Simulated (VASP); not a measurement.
Input:

```
Yb
1.0
    3.59163     0.00000     0.00000
    0.00000     3.59163     0.00000
    0.00000     0.00000     3.59163
Yb
1
Direct
  0.00000   0.00000   0.00000
```

Method: r2SCAN meta-GGA, VASP's PBE PAW potentials (set 64) (plane waves; VASP). Settings: 400 eV cut-off, 9×9×9 Γ-centred mesh, first-order Methfessel-Paxton smearing of 0.10 eV, potentials Yb_2.

The 4f electrons are frozen in the core of the lanthanide potential, as a full, non-magnetic shell (divalent Yb), so the 4f levels are missing from the bands. Energy and stress use the plane-wave basis of the starting cell.

### Question
The ions, cell shape and volume are relaxed. Which structure does the run end with?

### Answer

```
Yb
1.0
    3.28843     0.00000     0.00000
    0.00000     3.28843     0.00000
    0.00000     0.00000     3.28843
Yb
1
Direct
  0.00000   0.00000   0.00000
```
Space group Pm-3m (221), at a tolerance of 0.03 Å.

### Question
How do energy and volume change from the first to the last step?

### Answer
The energy (σ→0) changes by -54.4 meV/atom and the volume by -23.2 %, in 7 ionic steps.

The structure was generated: Yb was put into the simple-cubic type (Pm-3m), which need not be its known phase. This run relaxes it. Symmetry was kept, so distortions that lower it aren't found.
